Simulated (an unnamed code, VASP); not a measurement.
# NbAg3 in VASP and in the unnamed code

```
CELL_PARAMETERS angstrom
0.00000 4.23585 0.00000
4.23585 0.00000 0.00000
2.11793 2.11793 -4.13860
ATOMIC_POSITIONS crystal
Ag 0.75000 0.25000 0.50000
Ag 0.25000 0.75000 0.50000
Ag 0.50000 0.50000 0.00000
Nb 0.00000 0.00000 0.00000
```

The cell was built by a generator and needn't be a form met in nature.

Alike in both runs: functional r2SCAN; k mesh 5 × 5 × 5; no spin polarisation; Hubbard terms Nb d U = 6.0 eV.

The unnamed code relaxed the structure, and its values are those at the end. VASP's run is a single point on that final structure, the one shown.

```csv
,VASP,unnamed code
version,VASP 6.6.1,unnamed code
potentials or method,"VASP PAW PBE potentials, release 64 (Ag, Nb_sv)",PAW plane waves
plane-wave cutoff (eV),520,500
occupations,"fermi-dirac, width 0.1 eV",fermi-dirac
valence electrons in the cell,46,70
```

The unnamed code gave:

* gap on the k mesh at the Fermi level (eV): none
* pressure (GPa): 0.0

Question: Which values does VASP return?

Answer: gap on the k mesh at the Fermi level (eV): none; pressure (GPa): -4.8.

The programs project onto different local orbitals, so the same U acts differently. A gap of «none» marks a metal or a gap that the smearing closes. The two sets of potentials don't hold the same shells in valence. The unnamed code warned: «filled_band_counts_differ_across_k_points».

Caveats: the PAW data sets were made with another functional, which shifts forces and pressure a little (VASP); U without spin polarisation on a metal has little footing; the U is typed as a test and isn't derived for this compound.

How long it took:

- unnamed code: 26 s of wall time on 1 thread of an AMD EPYC 9R45 (Zen 5), started by `dft run input.yaml --threads 1 --pin off --max-ram 2560MiB --backend cpu --events-out ev --progress --plain --runs-dir out`.

Each time is that of a single run on a shared host, so it is rough. The unnamed code's time covers its whole relaxation, of 6 steps. The unnamed code was a development build. These times show the scale of the cost.
